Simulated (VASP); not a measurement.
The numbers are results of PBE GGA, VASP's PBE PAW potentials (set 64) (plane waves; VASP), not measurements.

A VASP calculation is set up with these files.

### KPOINTS
```
Regular mesh
0
gamma
  6 6 4
0 0 0
```

**INCAR**
```
# general
SYSTEM  = Te2Pt
PREC    = Accurate
ENCUT   = 300
LREAL   = .FALSE.
LASPH   = .TRUE.

# electronic loop
EDIFF   = 1E-6
NELM    = 100
ALGO    = Normal
LMAXMIX = 6

# smearing
ISMEAR  = -1
SIGMA   = 0.05

# functional
GGA     = PE

# ions
ISIF    = 2

# output
LWAVE   = .FALSE.
LCHARG  = .FALSE.
```

**POSCAR**
```
Te2Pt
4.046970
  1.0000000000   0.0000000000   0.0000000000
 -0.5000000000   0.8660254462   0.0000000000
  0.0000000000   0.0000000000   1.3537140132
Te Pt
2 1
Cartesian
  0.5119350000   0.2763071507   1.0246180143
 -0.0031740000   0.5831053252   0.3371776716
 -0.0087610000   0.0066129703  -0.0080816727
```

POTCAR, in this order: Te Pt (PBE.64 set). Program: vasp_std.

At this cut-off the stress carries a Pulay error, which pulls relaxed volumes low.

### Question
Predict the energy per atom (σ→0), pressure.

### Answer

The energy per atom (σ→0) is -4500 meV/atom and the pressure comes out as 2.63 GPa.

**OSZICAR**
```
...
DAV:   7    -0.135297380536E+02    0.99226E-01   -0.60156E-01  2315   0.781E+00    0.369E+00
DAV:   8    -0.135046048105E+02    0.25133E-01   -0.65372E-02  2469   0.232E+00    0.878E-01
DAV:   9    -0.135028609027E+02    0.17439E-02   -0.11006E-02  2630   0.968E-01    0.327E-01
DAV:  10    -0.135030436495E+02   -0.18275E-03   -0.13447E-03  2672   0.284E-01    0.947E-02
DAV:  11    -0.135030273293E+02    0.16320E-04   -0.12133E-04  2854   0.103E-01    0.605E-02
DAV:  12    -0.135030266852E+02    0.64413E-06   -0.12796E-05  2553   0.242E-02    0.337E-02
DAV:  13    -0.135030269728E+02   -0.28764E-06   -0.57927E-06  2665   0.181E-02
   1 F= -.13503027E+02 E0= -.13499070E+02  d E =-.791341E-02
```

The structure comes from a computed database's Te2Pt entry; how it stands against other phases isn't given here. The cell was not relaxed at this level, atoms are displaced from their ideal sites.
